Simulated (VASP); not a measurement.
Method: PBE GGA, VASP's PBE PAW potentials (set 64) (plane waves; VASP).

The input files of a VASP run:

**INCAR**
```
SIGMA = 0.05   # width (eV)
LASPH = .TRUE.   # aspherical one-centre terms
EDIFF = 1E-7
LCHARG = .FALSE.
ISMEAR = 0
ALGO = Normal   # blocked Davidson
PREC = Accurate
SYSTEM = CaF2
ENCUT = 600
LREAL = .FALSE.
LWAVE = .FALSE.
ISIF = 2
NELM = 100   # most electronic steps
GGA = PE   # PBE
```

### KPOINTS
```
Automatic mesh
0
Gamma
8 8 8
0 0 0
```

### POSCAR
```
CaF2
1.0
  0.0000000000   2.7584002356   2.7584002356
  2.7584002356   0.0000000000   2.7584002356
  2.7584002356   2.7584002356   0.0000000000
Ca F
1 2
Cart
  2.7584002356   2.7584002356   0.0000000000
  1.3792001178   1.3792001178   1.3792001178
  4.1376003534   3.9876003531   4.1376003534
```

POTCAR, in this order: Ca_sv F (PBE.64 set). Program: vasp_std.

The resulting files:

File OUTCAR:
```
 ion  position               nearest neighbor table
   1  0.000  0.000  0.000-   3 2.31   3 2.31   2 2.39   2 2.39   2 2.39   2 2.39   3 2.48   3 2.48
  LATTYP: Found a face centered cubic cell.
 ALAT       =     5.5168004712
 Subroutine PRICEL returns:
 Original cell was already a primitive cell.
 Subroutine GETGRP returns: Found  4 space group operations
The static configuration has the point symmetry C_2v.
The dynamic configuration has the point symmetry C_2v.
 Subroutine INISYM returns: Found  4 space group operations
 Subroutine IBZKPT returns following result:
 Found     95 irreducible k-points:

 Following reciprocal coordinates:
            Coordinates               Weight
  0.000000  0.000000  0.000000      1.000000
  0.125000  0.000000  0.000000      4.000000
  0.000000  0.125000  0.000000      4.000000
  0.250000  0.000000  0.000000      4.000000
  0.000000  0.250000  0.000000      4.000000
  0.375000  0.000000  0.000000      4.000000
  0.000000  0.375000  0.000000      4.000000
  0.500000  0.000000  0.000000      2.000000
  0.000000  0.500000  0.000000      2.000000
  0.125000  0.125000  0.000000      4.000000
  0.125000  0.000000  0.125000      2.000000
  0.250000  0.125000  0.000000      8.000000
  0.000000  0.250000  0.125000      8.000000
  0.125000  0.000000  0.250000      4.000000
  0.250000  0.125000  0.250000      4.000000
  0.375000  0.125000  0.000000      8.000000
  0.000000  0.375000  0.125000      8.000000
  0.125000  0.000000  0.375000      4.000000
  0.375000  0.250000  0.375000      4.000000
  0.500000  0.125000  0.000000      8.000000
  0.000000  0.500000  0.125000      8.000000
  0.125000  0.000000  0.500000      4.000000
  0.500000  0.375000  0.500000      4.000000
 -0.375000  0.125000  0.000000      8.000000
  0.000000 -0.375000  0.125000      8.000000
...
```

OSZICAR:
```
       N       E                     dE             d eps       ncg     rms          rms(c)
DAV:   1     0.238646577264E+03    0.23865E+03   -0.15031E+04  3040   0.169E+03
DAV:   2    -0.785019394325E+01   -0.24650E+03   -0.24216E+03  3912   0.407E+02
DAV:   3    -0.182342101883E+02   -0.10384E+02   -0.10377E+02  3360   0.945E+01
DAV:   4    -0.186201303656E+02   -0.38592E+00   -0.38580E+00  5344   0.138E+01
DAV:   5    -0.186225196061E+02   -0.23892E-02   -0.23892E-02  3328   0.114E+00    0.805E+00
DAV:   6    -0.172698133857E+02    0.13527E+01   -0.74436E+00  3200   0.192E+01    0.315E+00
DAV:   7    -0.172728985569E+02   -0.30852E-02   -0.19543E-01  4208   0.403E+00    0.169E+00
DAV:   8    -0.172912351237E+02   -0.18337E-01   -0.37070E-02  3896   0.239E+00    0.197E-01
DAV:   9    -0.172956994581E+02   -0.44643E-02   -0.83873E-03  4136   0.727E-01    0.139E-01
DAV:  10    -0.172966078154E+02   -0.90836E-03   -0.13841E-03  3624   0.292E-01    0.339E-02
DAV:  11    -0.172966217019E+02   -0.13886E-04   -0.11129E-04  4216   0.957E-02    0.156E-02
DAV:  12    -0.172966297821E+02   -0.80802E-05   -0.20249E-05  3552   0.445E-02    0.312E-03
DAV:  13    -0.172966302866E+02   -0.50452E-06   -0.37364E-06  4912   0.153E-02    0.316E-03
DAV:  14    -0.172966300378E+02    0.24877E-06   -0.72053E-07  3616   0.899E-03    0.850E-04
DAV:  15    -0.172966299764E+02    0.61469E-07   -0.56964E-08  2952   0.262E-03
   1 F= -.17296630E+02 E0= -.17296630E+02  d E =-.477327E-13
```

File OUTCAR:
```
------------------------ aborting loop because EDIFF is reached ----------------------------------------
  FORCE on cell =-STRESS in cart. coord.  units (eV):
  Direction    XX          YY          ZZ          XY          YZ          ZX
  --------------------------------------------------------------------------------------
  Total        0.0668597      0.1909424      0.0668597      0.0000000      0.0000000     -0.3281953
  in kB        2.5519561      7.2880446      2.5519561      0.0000000      0.0000000    -12.5268288
  external PRESSURE =       4.1306523 kB  Pullay stress =       0.0000000 kB
  volume of cell :       41.98
      direct lattice vectors                 reciprocal lattice vectors
     0.000000000  2.758400236  2.758400236    -0.181264486  0.181264486  0.181264486
     2.758400236  0.000000000  2.758400236     0.181264486 -0.181264486  0.181264486
     2.758400236  2.758400236  0.000000000     0.181264486  0.181264486 -0.181264486
 POSITION                                       TOTAL-FORCE (eV/Angst)
 -----------------------------------------------------------------------------------
      0.00000      0.00000      0.00000        -0.000000     -0.292213     -0.000000
      1.37920      1.37920      1.37920         0.000000     -0.358806      0.000000
      4.13760      3.98760      4.13760         0.000000      0.651019      0.000000
 -----------------------------------------------------------------------------------
    total drift:                                0.000001     -0.000514      0.000001
  FREE ENERGIE OF THE ION-ELECTRON SYSTEM (eV)
  ---------------------------------------------------
  free  energy   TOTEN  =       -17.2966299764 eV

  energy  without entropy=      -17.2966299764  energy(sigma->0) =      -17.29662998
```
(Selected blocks of OUTCAR.)

The compound is CaF2 in the fluorite structure. This cell was strained or had an atom moved on purpose.
